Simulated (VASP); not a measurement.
Consider the following.

```xyz
2
Lattice="2.6730 0.0000 0.0000 0.0000 2.6730 0.0000 0.0000 0.0000 2.6730" Properties=species:S:1:pos:R:3 pbc="T T T"
Rh     0.0000     0.0000     0.0000
N      1.3365     1.3365     1.3365
```

All values below come from PBEsol GGA, VASP's PBE PAW potentials (set 64) (plane waves; VASP). Settings: 520 eV cut-off, 15×15×15 Γ-centred mesh, tetrahedra with Blöchl corrections, potentials Rh_pv N.

Question: The job: RhN (relaxed from the CsCl type structure, space group Pm-3m), 2 atoms, PBEsol, static run, 520 eV, 15×15×15 Γ-centred mesh. Roughly how much core time does it take on a busy server core?

Answer: About 50 core-seconds (one run on a shared machine, a rough figure). It had 120 irreducible k-points, 14 bands, up to 525 plane waves and 16 electronic steps.

The structure was generated: RhN was put into the CsCl type type (Pm-3m), which need not be its known phase. It was relaxed first, which changed the volume by -10 %.
